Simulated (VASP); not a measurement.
TaPbO4:

```xyz
6
Lattice="3.7356 0.0000 0.0000 0.0000 3.7356 0.0000 0.0000 0.0000 5.2882" Properties=species:S:1:pos:R:3 pbc="T T T"
Ta    0.0000    0.0000    0.0000
Pb    1.8678    1.8678    2.6441
O     1.8678    0.0000    3.9475
O     0.0000    1.8678    1.3407
O     1.8678    0.0000    1.3407
O     0.0000    1.8678    3.9475
```

The cell was built by a generator and needn't be a form met in nature.

| Item | Value |
| --- | --- |
| Program | VASP 6.6.1 |
| Task | relaxation of cell and atoms |
| Functional | PBE |
| Potentials or basis | VASP PAW PBE potentials, release 64 (Ta_pv, Pb_d, O) |
| Cutoff | 520 eV |
| k mesh | 4 × 4 × 3 |
| Occupations | gaussian, width 0.15 eV |
| Spin | no spin polarisation |

At the start: pressure -9.2 GPa; volume 12.30 Å³/atom.

How do energy, volume and symmetry change on relaxing?

Over 7 steps the energy falls by 234.4 meV/atom and the volume is 12.01 Å³/atom (-2.4 %); space group P4/mmm (No. 123, to 0.05 Å).

Step by step:
| step | energy change (eV) | largest force (eV/Å) | pressure (GPa) | volume (Å³) |
| --- | --- | --- | --- | --- |
| 1 | 0.0000 | 2.9767 | -9.18 | 73.79 |
| 2 | -1.0279 | 0.4197 | 15.10 | 66.52 |
| 3 | -1.0472 | 0.7929 | 11.53 | 67.29 |
| 4 | -1.3899 | 0.2284 | -1.17 | 72.55 |
| 5 | -1.3921 | 0.1720 | -0.32 | 72.13 |
| 6 | -1.4038 | 0.0854 | -0.41 | 71.99 |
| 7 | -1.4062 | 0.0053 | -0.48 | 72.03 |

Final structure:
```yaml
crystal:
  lattice:
    - [3.62181, 0.00000, 0.00000]
    - [0.00000, 3.62181, 0.00000]
    - [0.00000, 0.00000, 5.49115]
  atoms:
    - { symbol: Ta, position: [0.00000, 0.00000, 0.00000] }
    - { symbol: Pb, position: [0.50000, 0.50000, 0.50000] }
    - { symbol: O, position: [0.50000, 0.00000, 0.78584] }
    - { symbol: O, position: [0.00000, 0.50000, 0.21416] }
    - { symbol: O, position: [0.50000, 0.00000, 0.21416] }
    - { symbol: O, position: [0.00000, 0.50000, 0.78584] }
```

Caveat: the k mesh is coarse (spacing up to 0.42 Å⁻¹), so the values aren't converged; an odd number of electrons without spin polarisation forces a metal; a magnetic or distorted state may lie lower.

Timing: the PBE cell relaxation behind this (6 atoms in its input) took 24 s (wall time) on 2 MPI ranks of AMD EPYC 9R45 (Zen 5). Launch command: `mpirun -np 2 vasp_std > vasp.out`. The host was shared with other jobs.
